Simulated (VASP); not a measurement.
OSZICAR of a VASP run on Si (diamond):

OSZICAR:
```
       N       E                     dE             d eps       ncg     rms          rms(c)
DAV:   1     0.719993199689E+01    0.71999E+01   -0.32374E+03   560   0.752E+02
DAV:   2    -0.107973082344E+02   -0.17997E+02   -0.17446E+02   872   0.816E+01
DAV:   3    -0.110154765229E+02   -0.21817E+00   -0.21817E+00   696   0.117E+01
DAV:   4    -0.110166713264E+02   -0.11948E-02   -0.11948E-02   920   0.937E-01
DAV:   5    -0.110166717662E+02   -0.43982E-06   -0.43982E-06   704   0.186E-02    0.507E+00
DAV:   6    -0.108787404092E+02    0.13793E+00   -0.93146E-02   656   0.160E+00    0.311E+00
DAV:   7    -0.108172700698E+02    0.61470E-01   -0.17176E-01   720   0.230E+00    0.220E-01
DAV:   8    -0.108182993175E+02   -0.10292E-02   -0.43020E-03   616   0.500E-01    0.752E-02
DAV:   9    -0.108184807253E+02   -0.18141E-03   -0.17826E-04   848   0.108E-01    0.594E-02
DAV:  10    -0.108185070417E+02   -0.26316E-04   -0.31910E-05   632   0.426E-02    0.117E-02
DAV:  11    -0.108185066139E+02    0.42779E-06   -0.57418E-07   704   0.536E-03
   1 F= -.96049528E+01 E0= -.96049528E+01  d E =-.960495E+01
```

### Question
Which electronic solver shows in the log?

### Answer
It is blocked Davidson (ALGO = Normal, or the opening steps of other solvers). The INCAR had ALGO = Normal.

### Question
Can the final energy be trusted as converged?

### Answer
The run converged. It stopped with EDIFF = 1E-6, NELM = 100, NSW = 40 and EDIFFG = -0.02 after 1 ionic step (PBE GGA, plane waves, VASP's PBE PAW potentials (set 64)).

The compound is Si in the diamond structure. This run relaxes it under an external pressure of 5 GPa (PSTRESS = 50), so F and E0 in the last line are enthalpies with the PV term (-9.605 eV). The energy itself is that of the last DAV line, -10.819 eV.
